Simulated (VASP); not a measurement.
# Li32O15 (a cell with a defect) in VASP: single point with PBE

Aim: the single point of Li32O15 (a cell with a defect) with PBE.

All numbers are computed with VASP 6.6.1; they aren't measurements. Logs are shortened: lines on timing, memory, paths and dates and some standing lists are left out, and cuts for length are marked.

**1. The crystal as given**

The cell holds a defect, 47 atoms: a = 8.012 Å, b = 8.012 Å, c = 8.012 Å, α = 109.47°, β = 109.47°, γ = 109.47°.

The cell was built by a generator and needn't be a form met in nature.

**2. Single point, PBE, collinear spin, twin_end start**

The input, INCAR:

```
SYSTEM = Li32O15
ALGO = Normal
EDIFF = 1E-6
ENCUT = 520
GGA = PE
ISIF = 2
ISMEAR = -1
ISPIN = 2
LASPH = .TRUE.
LCHARG = .FALSE.
LORBIT = 11
LREAL = Auto
LWAVE = .FALSE.
MAGMOM = 0 0 0 0 0 0 0 0 0 0 0 0 0 0 0 0 0 0 0 0 0 0 0 0 0 0 0 0 0 0 0 0 0.06 0.07 0.06 0.1 0.06 0.06 0.06 0.07 0.07 0.07 0.07 0.06 0.06 0.06 0.07
NBANDS = 126
NELECT = 185.0
NELM = 150
NUPDOWN = 1.0
PREC = Accurate
SIGMA = 0.01
```

The input, KPOINTS:

```
k-points
0
G
  1 1 1
  0 0 0
```

The input, POSCAR:

```
Li32O15
1.0
   -4.6257343400      4.6257343400      4.6257343400
    4.6257343400     -4.6257343400      4.6257343400
    4.6257343400      4.6257343400     -4.6257343400
Li O
32 15
Direct
   -0.0020369227     -0.0006690199      0.2494463530
   -0.0014136908      0.2501201479     -0.0013944309
   -0.0009338761      0.4991756411      0.7499726761
   -0.0004728540      0.7506321480      0.4996757761
    0.2380050969     -0.0108014091     -0.0104794979
    0.2476809603      0.2498267741      0.7491333676
    0.2495340867      0.5010927031      0.5005188122
    0.2481825817      0.7492051761      0.2496177120
    0.4985419678     -0.0012584251      0.7490006088
    0.4980654251      0.2491729789      0.5095172086
    0.4995248965      0.5106002721      0.2495333580
    0.4990247991      0.7497020356     -0.0014601454
    0.7499651566      0.0007506818      0.5005267660
    0.7594376910      0.2506877386      0.2495644884
    0.7493671094      0.5005179838     -0.0005557800
    0.7481455076      0.7502551496      0.7500550007
   -0.0013869551      0.0008099798      0.7489793730
   -0.0010690074      0.2496191846      0.5004370374
   -0.0003390251      0.5005989352      0.2495206639
   -0.0022267482      0.7489855753     -0.0007198976
    0.2479375773     -0.0006734306      0.4997460256
    0.2382658249      0.2493010617      0.2495578865
    0.2474647558      0.4992206967     -0.0013373843
    0.2495168486      0.7498195483      0.7489769184
    0.4980785683     -0.0106249908      0.2494743787
    0.4993497384      0.2505116942     -0.0104065449
    0.4991467323      0.5012824530      0.7500059071
    0.4983951785      0.7500835980      0.5004432713
    0.7479146889     -0.0012581223     -0.0014593204
    0.7500945145      0.2504043341      0.7501511480
    0.7593042207      0.5105013676      0.5094982539
    0.7494278199      0.7509553621      0.2495596483
   -0.0041124363     -0.0017412041     -0.0016812957
   -0.0012259433      0.2499650223      0.7495416469
    0.0016391561      0.5016360368      0.5007371178
   -0.0012451333      0.7499496934      0.2495325802
    0.2477431073     -0.0010615952      0.7475155857
    0.2471009681      0.2494723045      0.5007411016
    0.2477940637      0.5009611182      0.2495382558
    0.2470910256      0.7470805622     -0.0016569676
    0.4982760073     -0.0017343037      0.5007121047
    0.4992510368      0.5016396633     -0.0016360480
    0.4987674494      0.7499542252      0.7495255797
    0.7497437830     -0.0010532734      0.2495278887
    0.7504325430      0.2504305084     -0.0016647781
    0.7497710561      0.5009514245      0.7515491401
    0.7504295970      0.7528181400      0.5007156281
```

Potentials or basis: VASP PAW PBE potentials, release 64 (Li_sv, O).

Launch:

```bash
$ cat potpaw_PBE.64/Li_sv/POTCAR potpaw_PBE.64/O/POTCAR > POTCAR
$ mpirun -np 1 vasp_gam > vasp.out
```

OUTCAR:

```text
SYSTEM = Li32O15
   EDIFF = 1E-6
   ENCUT = 520
   GGA = PE
   ISIF = 2
   ISMEAR = -1
   ISPIN = 2
   LASPH = .TRUE.
   LORBIT = 11
   LREAL = Auto
   NELECT = 185.0
   NELM = 150
   NUPDOWN = 1.0
   PREC = Accurate

 ion  position               nearest neighbor table
   1  0.998  0.999  0.249-  44 1.99  36 2.00  33 2.00  38 2.00  22 2.27  32 2.30  21 2.31  18 2.31
                            20 2.31  29 2.31
   2  0.999  0.250  0.999-  45 1.99  34 2.00  39 2.01  33 2.01  22 2.27  30 2.30  23 2.30  17 2.31
                            19 2.31  29 2.32
   3  0.999  0.499  0.750-  40 1.99  34 1.99  46 2.01  35 2.01  31 2.28  23 2.30  30 2.30  18 2.31
                            20 2.31  24 2.32
   4  1.000  0.751  0.500-  37 1.99  36 2.00  35 2.00  47 2.00  31 2.27  21 2.30  24 2.31  19 2.31
                            17 2.31  32 2.32
   5  0.238  0.989  0.990-  33 1.99  40 1.99  37 1.99  20 2.27  24 2.27  17 2.28  25 2.40  22 2.40
                            26 2.42
   6  0.248  0.250  0.749-  38 1.99  34 2.00  37 2.01  42 2.01  26 2.27  18 2.30  17 2.30  23 2.31
                            21 2.31  27 2.32
   7  0.250  0.501  0.501-  35 1.99  43 2.00  39 2.01  38 2.01  22 2.27  24 2.30  28 2.30  27 2.31
                            19 2.31  18 2.32
   8  0.248  0.749  0.250-  39 1.99  36 2.00  41 2.00  40 2.00  25 2.27  19 2.30  28 2.31  23 2.31
                            21 2.32  20 2.32
   9  0.499  0.999  0.749-  41 1.99  43 2.00  37 2.01  45 2.01  26 2.27  28 2.30  24 2.30  29 2.31
[... 73 lines left out ...]
  46  0.750  0.501  0.752-  20 1.99  15 1.99  31 1.99  10 1.99  30 2.00  27 2.00  16 2.01   3 2.01

  47  0.750  0.753  0.501-  17 1.99  13 1.99  11 1.99  31 1.99   4 2.00  32 2.00  16 2.01  28 2.01

  LATTYP: Found a body centered cubic cell.
 ALAT       =     9.2514686800

  Lattice vectors:

 A1 = (  -4.6257343400,   4.6257343400,   4.6257343400)
 A2 = (   4.6257343400,  -4.6257343400,   4.6257343400)
 A3 = (   4.6257343400,   4.6257343400,  -4.6257343400)

Analysis of symmetry for initial positions (statically):
=====================================================================
 Subroutine PRICEL returns:
 Original cell was already a primitive cell.

 Routine SETGRP: Setting up the symmetry group for a
 body centered cubic supercell.

 Subroutine GETGRP returns: Found  1 space group operations
 (whereof  1 operations were pure point group operations)
 out of a pool of 48 trial point group operations.

The static configuration has the point symmetry C_1 .

Analysis of symmetry for dynamics (positions and initial velocities):
=====================================================================
 Subroutine PRICEL returns:
 Original cell was already a primitive cell.

 Routine SETGRP: Setting up the symmetry group for a
 body centered cubic supercell.

 Subroutine GETGRP returns: Found  1 space group operations
 (whereof  1 operations were pure point group operations)
 out of a pool of 48 trial point group operations.

The dynamic configuration has the point symmetry C_1 .

Analysis of structural, dynamic, and magnetic symmetry:
=====================================================================
 Subroutine PRICEL returns:
 Original cell was already a primitive cell.

 Routine SETGRP: Setting up the symmetry group for a
 body centered cubic supercell.

 Subroutine GETGRP returns: Found  1 space group operations
 (whereof  1 operations were pure point group operations)
 out of a pool of 48 trial point group operations.

The overall configuration has the point symmetry C_1 .

 Subroutine INISYM returns: Found  1 space group operations
 (whereof  1 operations are pure point group operations),
 and found     1 'primitive' translations

----------------------------------------------------------------------------------------

                                     Primitive cell

  volume of cell :     395.9151

  direct lattice vectors                    reciprocal lattice vectors
    -4.625734340  4.625734340  4.625734340     0.000000000  0.108090946  0.108090946
     4.625734340 -4.625734340  4.625734340     0.108090946  0.000000000  0.108090946
     4.625734340  4.625734340 -4.625734340     0.108090946  0.108090946  0.000000000
[... 137 lines left out ...]
   ions per type =              32  15
   NGX,Y,Z   is equivalent  to a cutoff of  12.45, 12.45, 12.45 a.u.
   NGXF,Y,Z  is equivalent  to a cutoff of  24.90, 24.90, 24.90 a.u.
 SYSTEM =  Li32O15
   PREC   = accura    normal or accurate (medium, high low for compatibility)
   ISTART =      0    job   : 0-new  1-cont  2-samecut
   ICHARG =      2    charge: 1-file 2-atom 10-const
   ISPIN  =      2    spin polarized calculation?
   LNONCOLLINEAR =      F non collinear calculations
   LSORBIT =      F    spin-orbit coupling
   LASPH  =      T    aspherical Exc in radial PAW
   ENCUT  =  520.0 eV  38.22 Ry    6.18 a.u.  14.90 14.90 14.90*2*pi/ulx,y,z
   NELM   =    150;   NELMIN=  2; NELMDL= -5     # of ELM steps
   EDIFF  = 0.1E-05   stopping-criterion for ELM
   LREAL  =      T    real-space projection
   EDIFFG = 0.1E-04   stopping-criterion for IOM
   NSW    =      0    number of steps for IOM
   IBRION =     -1    ionic relax: 0-MD 1-quasi-New 2-CG
   NFREE  =      0    steps in history (QN), initial steepest desc. (CG)
   ISIF   =      2    stress and relaxation
   ISYM   =      2    0-nonsym 1-usesym 2-fastsym
   POTIM  = 0.5000    time-step for ionic-motion
   TEBEG  =    0.0;   TEEND  =   0.0 temperature during run
   PSTRESS=    0.0 pullay stress
   NELECT =     185.0000    total number of electrons
   NUPDOWN=       1.0000    fix difference up-down
   EMIN   =  10.00;   EMAX   =-10.00  energy-range for DOS
   EFERMI =   0.00;   METHOD = LEGACY
   ISMEAR =    -1;   SIGMA  =   0.01  broadening in eV -4-tet -1-fermi 0-gaus
   EFERMI_NEDOS =   21; number of points for ismear=-14 and -15
   IALGO  =     38    algorithm
   IMIX   =      4    mixing-type and parameters
     AMIX     =   0.40;   BMIX     =  1.00
     AMIX_MAG =   1.60;   BMIX_MAG =  1.00
  volume/ion in A,a.u.               =       8.42        56.85
  Fermi-wavevector in a.u.,A,eV,Ry     =   1.270373  2.400658 21.957743  1.613849
  Thomas-Fermi vector in A             =   2.403364
   LORBIT       =     11    0 simple, 1 ext, 2 COOP (PROOUT), +10 PAW based schemes
   GGA     = PE    functional components
   LHFCALC =     F    Hartree Fock is set to
   AEXX    =    0.0000 exact exchange contribution
   IVDW    =     0    specifies the selected vdW correction
   LEPSILON=     F    determine dielectric tensor
   LRPA    =     F    only Hartree local field effects (RPA)
 spin polarized calculation
  energy-cutoff  :      520.00
  volume of cell :      395.92
 maximum number of plane-waves:      5321
 NGX is ok and might be reduce to    60
   NGX = 29   NGY = 29   NGZ = 29

 number of electron     185.0000041 magnetization       0.9999999

 Free energy of the ion-electron system (eV)
  ---------------------------------------------------
  ext. energy  EPLUGINS =         0.00000000
  ---------------------------------------------------
  free energy    TOTEN  =      -221.24379876 eV

  energy without entropy =     -221.24379876  energy(sigma->0) =     -221.24379876

 E-fermi :   1.5774     XC(G=0):  -9.5642

 val. band max:        1.9758081736   @ k =   0.0000   0.0000   0.0000
 cond. band min:       3.5777143011   @ k =   0.0000   0.0000   0.0000
 fundamental gap:      1.6019061276
 Fermi energy:         2.2132391578

 spin component 1

 k-point     1 :       0.0000    0.0000    0.0000
  band No.  band energies     occupation
      1     -42.2665      1.00000
      2     -42.2260      1.00000
      3     -42.2237      1.00000
      4     -42.2236      1.00000
      5     -42.1884      1.00000
      6     -42.1877      1.00000
[... 96 lines left out ...]
    103       9.0548      0.00000
    104       9.1504      0.00000
 Fermi energy:         1.5774184722

 spin component 2

 k-point     1 :       0.0000    0.0000    0.0000
  band No.  band energies     occupation
      1     -42.2313      1.00000
      2     -42.1915      1.00000
      3     -42.1892      1.00000
      4     -42.1890      1.00000
      5     -42.1544      1.00000
      6     -42.1537      1.00000
[... 96 lines left out ...]
    103       9.0697      0.00000
    104       9.2367      0.00000
 [bands above 104 left out]

------------------------ aborting loop because EDIFF is reached ----------------------------------------

  FORCE on cell =-STRESS in cart. coord.  units (eV):
  Direction    XX          YY          ZZ          XY          YZ          ZX
  --------------------------------------------------------------------------------------
  -------------------------------------------------------------------------------------
  Total       -3.2222458     -3.2143065     -3.1173327     -0.0064498      0.0007415     -0.0065182
  in kB      -13.0396880    -13.0075594    -12.6151286     -0.0261010      0.0030006     -0.0263778
  external PRESSURE =     -12.8874586 kB  Pullay stress =       0.0000000 kB

 VOLUME and BASIS-vectors are now :
 -----------------------------------------------------------------------------
  energy-cutoff  :      520.00
  volume of cell :      395.92
      direct lattice vectors                 reciprocal lattice vectors
    -4.625734340  4.625734340  4.625734340     0.000000000  0.108090946  0.108090946
     4.625734340 -4.625734340  4.625734340     0.108090946  0.000000000  0.108090946
     4.625734340  4.625734340 -4.625734340     0.108090946  0.108090946  0.000000000

 POSITION                                       TOTAL-FORCE (eV/Angst)
 -----------------------------------------------------------------------------------
      1.16020      1.14755      8.08508        -0.064112      0.063062     -0.125784
      1.15708      8.08149      1.15690        -0.042948     -0.108109      0.016256
      1.15681      5.78153      3.46129        -0.041349      0.101156     -0.019481
      1.16005      3.46269      5.78440        -0.061544     -0.072030      0.123851
      8.05208      1.10244      1.09946        -0.428469     -0.424732     -0.399529
      3.47522      3.45537     -1.16395         0.046518     -0.105224     -0.016703
[... 39 lines left out ...]
      2.32549      4.62744      2.30904        -0.410807     -0.407286     -0.001115
      2.32723      2.30513      4.63745        -0.392279      0.001868     -0.424142
 -----------------------------------------------------------------------------------
    total drift:                                0.061852     -0.140292     -0.049286

  FREE ENERGIE OF THE ION-ELECTRON SYSTEM (eV)
  ---------------------------------------------------
  free  energy   TOTEN  =      -221.2437987602 eV

  energy  without entropy=     -221.2437987602  energy(sigma->0) =     -221.24379876

 total charge

# of ion       s       p       d       tot
------------------------------------------
    1        2.034   0.081   0.000   2.115
    2        2.034   0.081   0.000   2.115
    3        2.034   0.081   0.000   2.115
    4        2.034   0.081   0.000   2.115
    5        2.035   0.080   0.000   2.115
    6        2.034   0.081   0.000   2.115
[... 39 lines left out ...]
   46        1.534   3.493   0.000   5.027
   47        1.534   3.493   0.000   5.027
--------------------------------------------------
tot         88.099  54.996   0.000 143.094

 magnetization (x)

# of ion       s       p       d       tot
------------------------------------------
    1        0.000   0.000   0.000   0.000
    2        0.000   0.000   0.000   0.000
    3        0.000   0.000   0.000   0.000
    4        0.000   0.000   0.000   0.000
    5        0.004   0.010   0.000   0.014
    6        0.000   0.000   0.000   0.000
[... 39 lines left out ...]
   46        0.001   0.003   0.000   0.004
   47        0.000   0.003   0.000   0.004
--------------------------------------------------
tot          0.046   0.118   0.000   0.163
```

It used 180 s of CPU time on 1 thread of AMD EPYC 7R13 Processor (Zen 3), on a shared host, which was overloaded at the time.

What came out:

```
Free energy                                           : -221.2438 eV
Largest force                                         : 0.729 eV/Å
Net moment                                            : 1.00 μB per cell
Valence electrons inside the program's atomic spheres : Li 2.12; O 5.03
```

Forces in eV/Å, atoms in the order of the input:
```
Li  -0.064  0.063 -0.126
Li  -0.043 -0.108  0.016
Li  -0.041  0.101 -0.019
Li  -0.062 -0.072  0.124
Li  -0.428 -0.425 -0.400
Li   0.047 -0.105 -0.017
Li   0.110  0.039  0.017
Li   0.066 -0.070 -0.125
Li  -0.104  0.039 -0.020
Li   0.427  0.429 -0.399
Li   0.427 -0.425  0.402
Li  -0.103 -0.052  0.013
Li   0.047  0.101  0.014
Li  -0.428  0.430  0.403
Li   0.069  0.059  0.124
Li   0.103 -0.048 -0.017
Li   0.043 -0.102  0.014
Li   0.047  0.103 -0.022
Li   0.067 -0.069  0.123
Li   0.064  0.068 -0.122
Li  -0.069 -0.064 -0.123
Li   0.426 -0.425 -0.397
Li  -0.046 -0.101 -0.014
Li  -0.104  0.044  0.015
Li  -0.429  0.430 -0.401
Li  -0.429 -0.425  0.402
Li   0.104 -0.043  0.014
Li   0.103  0.045 -0.016
Li  -0.104 -0.044 -0.018
Li  -0.046  0.102  0.015
Li   0.427  0.431  0.402
Li  -0.065  0.063  0.121
O    0.001  0.396  0.431
O   -0.001  0.003  0.002
O   -0.003 -0.389 -0.425
O   -0.001  0.002  0.001
O    0.409  0.411 -0.001
O   -0.394  0.000  0.431
O   -0.410  0.413 -0.004
O    0.391  0.000  0.428
O    0.002 -0.391  0.427
O   -0.002  0.395 -0.426
O   -0.002  0.002  0.002
O    0.411 -0.410  0.005
O    0.389  0.001 -0.426
O   -0.411 -0.407 -0.001
O   -0.392  0.002 -0.424
```

Caveat: the cell carries a net charge on a neutralising background, which shifts energy and pressure; the cell is charged against a uniform background, so pressure and absolute levels hang on convention; the cutoff is under 1.25 times the usual one of these potentials, so pressure, stress and relaxed cells hold a basis-set (Pulay) error; the total moment is fixed, so each spin has its own Fermi level.
